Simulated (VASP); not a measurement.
OSZICAR of a VASP elastic-constants run, whose ionic steps are small set strains and displacements and not a relaxation, on Ta (relaxed from the simple-cubic structure, space group Pm-3m):

### OSZICAR
```
...
DAV:  11    -0.114118635435E+02   -0.47811E-06   -0.19714E-10  1764   0.110E-04    0.569E-05
DAV:  12    -0.114118634486E+02    0.94912E-07   -0.52921E-11  1764   0.481E-05
   4 F= -.11411863E+02 E0= -.11411987E+02  d E =0.369730E-03
       N       E                     dE             d eps       ncg     rms          rms(c)
DAV:   1    -0.115549031479E+02   -0.14304E+00   -0.37976E+00  3552   0.229E+01    0.243E+00
DAV:   2    -0.114405094920E+02    0.11439E+00   -0.16307E-01  3555   0.415E+00    0.956E-01
DAV:   3    -0.114114141631E+02    0.29095E-01   -0.97589E-02  3808   0.291E+00    0.383E-01
DAV:   4    -0.114116901664E+02   -0.27600E-03   -0.19495E-03  3650   0.427E-01    0.233E-01
DAV:   5    -0.114117670293E+02   -0.76863E-04   -0.45290E-04  3910   0.184E-01    0.270E-02
DAV:   6    -0.114117499930E+02    0.17036E-04   -0.55893E-05  3720   0.702E-02    0.200E-02
DAV:   7    -0.114117505607E+02   -0.56769E-06   -0.81641E-07  3885   0.974E-03    0.313E-03
DAV:   8    -0.114117505076E+02    0.53046E-07   -0.10697E-07  1867   0.246E-03
   5 F= -.11411751E+02 E0= -.11411879E+02  d E =0.384556E-03
       N       E                     dE             d eps       ncg     rms          rms(c)
DAV:   1    -0.114226315821E+02   -0.10881E-01   -0.29013E+00  3556   0.221E+01    0.214E+00
DAV:   2    -0.113837674571E+02    0.38864E-01   -0.10424E-01  3545   0.380E+00    0.746E-01
DAV:   3    -0.113932063704E+02   -0.94389E-02   -0.50526E-02  3794   0.239E+00    0.315E-01
DAV:   4    -0.114086756971E+02   -0.15469E-01   -0.40018E-03  4280   0.465E-01    0.665E-02
DAV:   5    -0.114108245183E+02   -0.21488E-02   -0.27018E-04  3798   0.163E-01    0.399E-02
DAV:   6    -0.114118301481E+02   -0.10056E-02   -0.17422E-05  4124   0.369E-02    0.356E-03
DAV:   7    -0.114118578072E+02   -0.27659E-04   -0.64513E-07  3634   0.755E-03    0.143E-03
DAV:   8    -0.114118630755E+02   -0.52683E-05   -0.17135E-08  1775   0.122E-03    0.385E-04
DAV:   9    -0.114118620258E+02    0.10497E-05   -0.40131E-09  1767   0.718E-04    0.528E-05
DAV:  10    -0.114118644232E+02   -0.23973E-05   -0.47562E-10  1767   0.222E-04    0.251E-05
DAV:  11    -0.114118642834E+02    0.13974E-06   -0.68270E-11  1764   0.829E-05    0.129E-05
DAV:  12    -0.114118642392E+02    0.44198E-07   -0.16130E-11  1764   0.348E-05
   6 F= -.11411864E+02 E0= -.11411987E+02  d E =0.369731E-03
       N       E                     dE             d eps       ncg     rms          rms(c)
DAV:   1    -0.115553308833E+02   -0.14347E+00   -0.36027E+00  3560   0.225E+01    0.243E+00
DAV:   2    -0.114404232012E+02    0.11491E+00   -0.16088E-01  3565   0.414E+00    0.955E-01
DAV:   3    -0.114114169408E+02    0.29006E-01   -0.97201E-02  3835   0.290E+00    0.383E-01
DAV:   4    -0.114116900335E+02   -0.27309E-03   -0.19028E-03  3654   0.421E-01    0.233E-01
DAV:   5    -0.114117658505E+02   -0.75817E-04   -0.42878E-04  3893   0.178E-01    0.266E-02
DAV:   6    -0.114117509049E+02    0.14946E-04   -0.49474E-05  3711   0.658E-02    0.195E-02
DAV:   7    -0.114117514533E+02   -0.54842E-06   -0.75474E-07  3899   0.938E-03    0.304E-03
DAV:   8    -0.114117514080E+02    0.45279E-07   -0.87459E-08  1804   0.223E-03
   7 F= -.11411751E+02 E0= -.11411880E+02  d E =0.384531E-03
       N       E                     dE             d eps       ncg     rms          rms(c)
DAV:   1    -0.114586572845E+02   -0.46906E-01   -0.13987E+00  9384   0.137E+01    0.127E+00
DAV:   2    -0.114267746253E+02    0.31883E-01   -0.46111E-02  9383   0.234E+00    0.519E-01
DAV:   3    -0.114185860608E+02    0.81886E-02   -0.27330E-02 10161   0.156E+00    0.198E-01
DAV:   4    -0.114186231866E+02   -0.37126E-04   -0.58674E-04 10018   0.244E-01    0.116E-01
DAV:   5    -0.114186296733E+02   -0.64867E-05   -0.88257E-05 11770   0.846E-02    0.367E-02
DAV:   6    -0.114186288644E+02    0.80887E-06   -0.10574E-05  9717   0.306E-02    0.400E-03
DAV:   7    -0.114186288009E+02    0.63504E-07   -0.44805E-07  9684   0.694E-03
   8 F= -.11418629E+02 E0= -.11418828E+02  d E =0.598630E-03
       N       E                     dE             d eps       ncg     rms          rms(c)
DAV:   1    -0.114307144173E+02   -0.12086E-01   -0.72639E-01  9769   0.834E+00    0.708E-01
DAV:   2    -0.114220962487E+02    0.86182E-02   -0.84237E-03 10447   0.111E+00    0.376E-01
DAV:   3    -0.114186016208E+02    0.34946E-02   -0.68872E-03 12352   0.888E-01    0.101E-01
DAV:   4    -0.114186281417E+02   -0.26521E-04   -0.19238E-04  9537   0.183E-01    0.377E-02
DAV:   5    -0.114186287928E+02   -0.65115E-06   -0.62331E-06 12682   0.225E-02    0.436E-03
DAV:   6    -0.114186287954E+02   -0.25780E-08   -0.15503E-07  6671   0.437E-03
   9 F= -.11418629E+02 E0= -.11418828E+02  d E =0.598672E-03
       N       E                     dE             d eps       ncg     rms          rms(c)
DAV:   1    -0.114261388125E+02   -0.75100E-02   -0.70214E-01  9915   0.831E+00    0.457E-01
DAV:   2    -0.114217192941E+02    0.44195E-02   -0.58396E-03 10844   0.949E-01    0.256E-01
DAV:   3    -0.114188001861E+02    0.29191E-02   -0.36059E-03 12946   0.677E-01    0.681E-02
DAV:   4    -0.114186612951E+02    0.13889E-03   -0.17166E-04 11304   0.177E-01    0.118E-02
DAV:   5    -0.114186296598E+02    0.31635E-04   -0.78657E-06 12139   0.346E-02    0.185E-03
DAV:   6    -0.114186290801E+02    0.57969E-06   -0.27147E-07  8593   0.639E-03    0.386E-04
DAV:   7    -0.114186287634E+02    0.31666E-06   -0.53497E-09  4740   0.816E-04    0.207E-04
DAV:   8    -0.114186288033E+02   -0.39903E-07   -0.74189E-10  4682   0.365E-04
  10 F= -.11418629E+02 E0= -.11418828E+02  d E =0.598729E-03
       N       E                     dE             d eps       ncg     rms          rms(c)
DAV:   1    -0.114307909515E+02   -0.12162E-01   -0.72948E-01  9816   0.835E+00    0.706E-01
DAV:   2    -0.114220961108E+02    0.86948E-02   -0.76954E-03 10620   0.106E+00    0.376E-01
DAV:   3    -0.114186019648E+02    0.34941E-02   -0.69260E-03 12391   0.888E-01    0.999E-02
DAV:   4    -0.114186240403E+02   -0.22076E-04   -0.18795E-04  9627   0.174E-01    0.613E-02
DAV:   5    -0.114186287766E+02   -0.47363E-05   -0.36449E-06 12878   0.217E-02    0.398E-03
DAV:   6    -0.114186287946E+02   -0.18010E-07   -0.10897E-07  6461   0.377E-03
  11 F= -.11418629E+02 E0= -.11418828E+02  d E =0.598624E-03
       N       E                     dE             d eps       ncg     rms          rms(c)
DAV:   1    -0.114330476614E+02   -0.14419E-01   -0.68127E-01  9995   0.802E+00    0.451E-01
DAV:   2    -0.114260325307E+02    0.70151E-02   -0.50115E-03 11166   0.877E-01    0.255E-01
DAV:   3    -0.114194034548E+02    0.66291E-02   -0.36363E-03 12975   0.679E-01    0.655E-02
DAV:   4    -0.114188506611E+02    0.55279E-03   -0.14786E-04 10874   0.164E-01    0.912E-03
DAV:   5    -0.114186340151E+02    0.21665E-03   -0.67712E-06 12503   0.298E-02    0.214E-03
DAV:   6    -0.114186287422E+02    0.52730E-05   -0.22098E-07  7975   0.549E-03    0.496E-04
DAV:   7    -0.114186288086E+02   -0.66413E-07   -0.59864E-09  4760   0.857E-04
  12 F= -.11418629E+02 E0= -.11418828E+02  d E =0.598755E-03
       N       E                     dE             d eps       ncg     rms          rms(c)
DAV:   1    -0.114306931790E+02   -0.12064E-01   -0.75211E-01  9863   0.846E+00    0.706E-01
DAV:   2    -0.114221051208E+02    0.85881E-02   -0.85127E-03 10684   0.112E+00    0.376E-01
DAV:   3    -0.114186024792E+02    0.35026E-02   -0.69805E-03 12303   0.895E-01    0.101E-01
DAV:   4    -0.114186245659E+02   -0.22087E-04   -0.19013E-04  9614   0.177E-01    0.581E-02
DAV:   5    -0.114186287666E+02   -0.42007E-05   -0.39153E-06 12964   0.197E-02    0.495E-03
DAV:   6    -0.114186287960E+02   -0.29378E-07   -0.73026E-08  6192   0.297E-03
  13 F= -.11418629E+02 E0= -.11418828E+02  d E =0.598627E-03
       N       E                     dE             d eps       ncg     rms          rms(c)
DAV:   1    -0.114243405018E+02   -0.57117E-02   -0.13821E+00  1517   0.124E+01    0.291E-01
DAV:   2    -0.114236884383E+02    0.65206E-03   -0.43882E-02  1582   0.264E+00    0.181E-01
DAV:   3    -0.114176556558E+02    0.60328E-02   -0.28652E-03  2140   0.593E-01    0.823E-03
DAV:   4    -0.114176379819E+02    0.17674E-04   -0.83088E-05  1565   0.114E-01    0.493E-03
DAV:   5    -0.114176225543E+02    0.15428E-04   -0.13860E-06  1756   0.119E-02    0.974E-04
DAV:   6    -0.114176204157E+02    0.21386E-05   -0.71946E-08   897   0.321E-03    0.226E-04
DAV:   7    -0.114176201368E+02    0.27896E-06   -0.61748E-09   765   0.107E-03    0.761E-05
DAV:   8    -0.114176197261E+02    0.41073E-06   -0.15187E-09   757   0.459E-04    0.489E-05
DAV:   9    -0.114176196712E+02    0.54821E-07   -0.38202E-10   756   0.248E-04
  14 F= -.11417620E+02 E0= -.11417909E+02  d E =0.868840E-03
       N       E                     dE             d eps       ncg     rms          rms(c)
DAV:   1    -0.114056844152E+02    0.11935E-01   -0.41639E+00  1520   0.216E+01    0.176E-01
DAV:   2    -0.114176634576E+02   -0.11979E-01   -0.12677E-01  1549   0.446E+00    0.109E-01
DAV:   3    -0.114175726062E+02    0.90851E-04   -0.13994E-03  1750   0.422E-01    0.128E-02
DAV:   4    -0.114176021899E+02   -0.29584E-04   -0.75320E-05  1583   0.963E-02    0.584E-03
DAV:   5    -0.114176158805E+02   -0.13691E-04   -0.38242E-06  1647   0.203E-02    0.145E-03
DAV:   6    -0.114176188120E+02   -0.29315E-05   -0.20732E-07  1256   0.512E-03    0.197E-04
DAV:   7    -0.114176196380E+02   -0.82594E-06   -0.15110E-08   786   0.138E-03    0.453E-05
DAV:   8    -0.114176196533E+02   -0.15396E-07   -0.16250E-09   764   0.527E-04
  15 F= -.11417620E+02 E0= -.11417909E+02  d E =0.868836E-03
```

**Question.** Which electronic solver shows in the log?

**Answer.** It is blocked Davidson (ALGO = Normal, or the opening steps of other solvers). The INCAR had ALGO = Normal.

**Question.** Can the final energy be trusted as converged?

**Answer.** Electronically, yes: the last step met the threshold EDIFF. This doesn't test the k-mesh or cutoff, nor does it make the structure stable: the simple-cubic cell is unstable to shear (C44 = -73 GPa). It stopped with EDIFF = 1E-7, NELM = 100 (PBEsol GGA, plane waves, VASP's PBE PAW potentials (set 64)).

The structure was generated: Ta was put into the simple-cubic type (Pm-3m), which need not be its known phase. It was relaxed first.
